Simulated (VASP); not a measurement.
OSZICAR of a VASP run on H:

### OSZICAR
```
       N       E                     dE             d eps       ncg     rms           ort
SDA:   1    -0.111845358601E+01   -0.11185E+01    0.00000E+00     5   0.108E-01   0.000E+00
CGA:   2    -0.112160790224E+01   -0.31543E-02   -0.31406E-02     5   0.622E-03   0.238E-03
CGA:   3    -0.112187238093E+01   -0.26448E-03   -0.26935E-03     5   0.210E-03   0.108E-05
CGA:   4    -0.112197983042E+01   -0.10745E-03   -0.10513E-03     5   0.312E-04   0.544E-05
CGA:   5    -0.112199028137E+01   -0.10451E-04   -0.11213E-04     5   0.281E-05   0.148E-05
CGA:   6    -0.112199225145E+01   -0.19701E-05   -0.20228E-05     5   0.366E-06   0.594E-06
SDA:   7    -0.112199233751E+01   -0.86058E-07   -0.98410E-07     5   0.103E-06   0.223E-06
   1 F= -.11219923E+01 E0= -.11219923E+01  d E =-.772024E-15  mag=     1.0000
```

Task: Which electronic solver shows in the log?

Result: It is steepest descent (the opening step of the all-band solvers) and then all-band conjugate gradients (ALGO = All or Conjugate). The INCAR had ALGO = All.

Task: How was spin treated?

Result: Collinear spin (ISPIN = 2): the summary line carries one mag value, 1.00 μB in the cell.

Task: Can the final energy be trusted as converged?

Result: The run converged. It stopped with EDIFF = 1E-6, NELM = 200 (r2SCAN meta-GGA, plane waves, VASP's PBE PAW potentials (set 64)).

The cell is a free atom in a box. The total moment is imposed (NUPDOWN = 1), which is the only choice for one electron: a doublet.
